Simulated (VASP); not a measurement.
Level of theory: r2SCAN meta-GGA with spin-orbit coupling, VASP's PBE PAW potentials (set 64) (plane waves; VASP).

A VASP calculation is set up with these files.

INCAR:
```
! general
SYSTEM    =HgSe
PREC      =Accurate
ENCUT     =400
LREAL     =F
LASPH     =T

! electronic loop
EDIFF     =1E-6
NELM      =100
ALGO      =Normal
LMAXMIX   =6
LMIXTAU   =T

! smearing
ISMEAR    =0
SIGMA     =0.05

! functional
METAGGA   =R2SCAN
GGA_COMPAT=F

! spin
MAGMOM    =6*0
LSORBIT   =T

! output
LWAVE     =F
LCHARG    =F
```

File POSCAR:
```
HgSe
1
    0.0000000000     3.0943849913     3.0943849913
    3.0943849913     0.0000000000     3.0943849913
    3.0943849913     3.0943849913     0.0000000000
Hg Se
1 1
Direct
  0.0000000000   0.0000000000   0.0000000000
  0.2500000000   0.2500000000   0.2500000000
```

KPOINTS:
```
Automatic mesh
0
Gamma
9 9 9
0 0 0
```

**KPOINTS_OPT**
```
k-points along high-symmetry lines
8
Line-mode
Reciprocal
  0.000000   0.000000   0.000000 ! GAMMA
 -0.500000  -0.500000   0.000000 ! X

 -0.500000  -0.500000   0.000000 ! X
 -0.375000  -0.375000   0.250000 ! U

 -0.375000  -0.000000   0.375000 ! K
  0.000000   0.000000   0.000000 ! GAMMA

  0.000000   0.000000   0.000000 ! GAMMA
  0.000000   0.000000   0.500000 ! L

  0.000000   0.000000   0.500000 ! L
 -0.500000  -0.250000   0.250000 ! W

 -0.500000  -0.250000   0.250000 ! W
 -0.500000  -0.500000   0.000000 ! X
```

POTCAR, in this order: Hg Se (PBE.64 set). Program: vasp_ncl.

Output

**OUTCAR**
```
 ion  position               nearest neighbor table
   1  0.000  0.000  0.000-   2 2.68   2 2.68   2 2.68   2 2.68
   2  0.250  0.250  0.250-   1 2.68   1 2.68   1 2.68   1 2.68
  LATTYP: Found a face centered cubic cell.
 ALAT       =     6.1887699826
 Subroutine PRICEL returns:
 Original cell was already a primitive cell.
 Subroutine GETGRP returns: Found 24 space group operations
The static configuration has the point symmetry T_d .
The dynamic configuration has the point symmetry T_d .
The overall configuration has the point symmetry T_d .
 Subroutine INISYM returns: Found 24 space group operations
 Subroutine IBZKPT returns following result:
 Found     55 irreducible k-points:

 Following reciprocal coordinates:
            Coordinates               Weight
  0.000000  0.000000  0.000000      1.000000
  0.111111  0.000000  0.000000      4.000000
 -0.111111  0.000000  0.000000      4.000000
  0.222222  0.000000  0.000000      4.000000
 -0.222222  0.000000  0.000000      4.000000
  0.333333  0.000000  0.000000      4.000000
 -0.333333  0.000000  0.000000      4.000000
  0.444444  0.000000  0.000000      4.000000
 -0.444444  0.000000  0.000000      4.000000
  0.111111  0.111111  0.000000      6.000000
  0.222222  0.111111  0.000000     12.000000
 -0.222222 -0.111111  0.000000     12.000000
  0.333333  0.111111  0.000000     12.000000
 -0.333333 -0.111111  0.000000     12.000000
  0.444444  0.111111  0.000000     12.000000
 -0.444444 -0.111111  0.000000     12.000000
 -0.444444  0.111111  0.000000     12.000000
  0.444444 -0.111111  0.000000     12.000000
 -0.333333  0.111111  0.000000     12.000000
  0.333333 -0.111111  0.000000     12.000000
 -0.222222  0.111111  0.000000     12.000000
  0.222222 -0.111111  0.000000     12.000000
 -0.111111  0.111111  0.000000     12.000000
  0.222222  0.222222  0.000000      6.000000
  0.333333  0.222222  0.000000     12.000000
 -0.333333 -0.222222  0.000000     12.000000
  0.444444  0.222222  0.000000     12.000000
 -0.444444 -0.222222  0.000000     12.000000
 -0.444444  0.222222  0.000000     12.000000
  0.444444 -0.222222  0.000000     12.000000
 -0.333333  0.222222  0.000000     12.000000
  0.333333 -0.222222  0.000000     12.000000
 -0.222222  0.222222  0.000000     12.000000
  0.333333  0.333333  0.000000      6.000000
  0.444444  0.333333  0.000000     12.000000
 -0.444444 -0.333333  0.000000     12.000000
 -0.444444  0.333333  0.000000     12.000000
  0.444444 -0.333333  0.000000     12.000000
 -0.333333  0.333333  0.000000     12.000000
  0.444444  0.444444  0.000000      6.000000
   k-points           NKPTS =     55   k-points in BZ     NKDIM =     55   number of bands    NBANDS=     26
   number of dos      NEDOS =    301   number of ions     NIONS =      2
   total plane-waves  NPLWV =  27000
   dimension x,y,z NGX =    30 NGY =   30 NGZ =   30
   dimension x,y,z NGXF=    60 NGYF=   60 NGZF=   60
   ions per type =               1   1
   PREC   = accura    normal or accurate (medium, high low for compatibility)
   ISTART =      0    job   : 0-new  1-cont  2-samecut
   ICHARG =      2    charge: 1-file 2-atom 10-const
   ISPIN  =      1    spin polarized calculation?
   LNONCOLLINEAR =      T non collinear calculations
   LSORBIT =      T    spin-orbit coupling
   INIWAV =      1    electr: 0-lowe 1-rand  2-diag
   ENCUT  =  400.0 eV  29.40 Ry    5.42 a.u.   7.14  7.14  7.14*2*pi/ulx,y,z
   NELM   =    100;   NELMIN=  2; NELMDL= -5     # of ELM steps
   EDIFF  = 0.1E-05   stopping-criterion for ELM
   LREAL  =      F    real-space projection
   NLSPLINE    = F    spline interpolate recip. space projectors
...
```

**OSZICAR**
```
       N       E                     dE             d eps       ncg     rms          rms(c)
DAV:   1     0.428083735973E+02    0.42808E+02   -0.73169E+03  2876   0.102E+03
DAV:   2    -0.643254638639E+02   -0.10713E+03   -0.10296E+03  3178   0.273E+02
DAV:   3    -0.698282360525E+02   -0.55028E+01   -0.54605E+01  3266   0.618E+01
DAV:   4    -0.698705393805E+02   -0.42303E-01   -0.42254E-01  3096   0.527E+00
DAV:   5    -0.698707786574E+02   -0.23928E-03   -0.23925E-03  3294   0.389E-01    0.885E+00
DAV:   6    -0.642958804165E+02    0.55749E+01   -0.35555E+00  2916   0.295E+01    0.105E+01
DAV:   7    -0.644282636267E+02   -0.13238E+00   -0.35355E-01  2888   0.686E+00    0.635E+00
DAV:   8    -0.643035701967E+02    0.12469E+00   -0.14636E-01  2888   0.384E+00    0.274E+00
DAV:   9    -0.644332929343E+02   -0.12972E+00   -0.53749E-02  2880   0.231E+00    0.513E-01
DAV:  10    -0.644066049181E+02    0.26688E-01   -0.20346E-02  2864   0.132E+00    0.132E-01
DAV:  11    -0.644372647064E+02   -0.30660E-01   -0.11672E-02  2862   0.989E-01    0.140E-01
DAV:  12    -0.644371802476E+02    0.84459E-04   -0.31236E-04  3310   0.191E-01    0.601E-02
DAV:  13    -0.644376985324E+02   -0.51828E-03   -0.32276E-04  2868   0.153E-01    0.208E-02
DAV:  14    -0.644376671667E+02    0.31366E-04   -0.69437E-05  2954   0.797E-02    0.139E-02
DAV:  15    -0.644376809396E+02   -0.13773E-04   -0.87393E-06  2916   0.292E-02    0.737E-03
DAV:  16    -0.644377099554E+02   -0.29016E-04   -0.18217E-05  2864   0.381E-02    0.144E-03
DAV:  17    -0.644377100686E+02   -0.11326E-06   -0.88064E-07  2574   0.728E-03
   1 F= -.64437710E+02 E0= -.64437665E+02  d E =-.906260E-04  mag=    -0.0000     0.0000    -0.0000
       N       E                     dE             ncg
```

**OUTCAR**
```
------------------------ aborting loop because EDIFF is reached ----------------------------------------
  FORCE on cell =-STRESS in cart. coord.  units (eV):
  Direction    XX          YY          ZZ          XY          YZ          ZX
  --------------------------------------------------------------------------------------
  Total       -0.1083318     -0.1083318     -0.1083318      0.0000000     -0.0000000      0.0000000
  in kB       -2.9289599     -2.9289599     -2.9289599      0.0000000     -0.0000000      0.0000000
  external PRESSURE =      -2.9289599 kB  Pullay stress =       0.0000000 kB
  volume of cell :       59.26
      direct lattice vectors                 reciprocal lattice vectors
     0.000000000  3.094384991  3.094384991    -0.161582997  0.161582997  0.161582997
     3.094384991  0.000000000  3.094384991     0.161582997 -0.161582997  0.161582997
     3.094384991  3.094384991  0.000000000     0.161582997  0.161582997 -0.161582997
 POSITION                                       TOTAL-FORCE (eV/Angst)
 -----------------------------------------------------------------------------------
      0.00000      0.00000      0.00000        -0.000000     -0.000000     -0.000000
      1.54719      1.54719      1.54719         0.000000      0.000000      0.000000
 -----------------------------------------------------------------------------------
    total drift:                                0.000000      0.000000      0.000000
  FREE ENERGIE OF THE ION-ELECTRON SYSTEM (eV)
  ---------------------------------------------------
  free  energy   TOTEN  =       -64.4377100686 eV

  energy  without entropy=      -64.4376194427  energy(sigma->0) =      -64.43766476

 Ion:    1  E_soc:     -0.5415486

 Ion:    2  E_soc:     -0.0441463
```
(Selected blocks of OUTCAR.)

The compound is HgSe in the zinc blende structure. It was relaxed first, which changed the volume by +5 %.
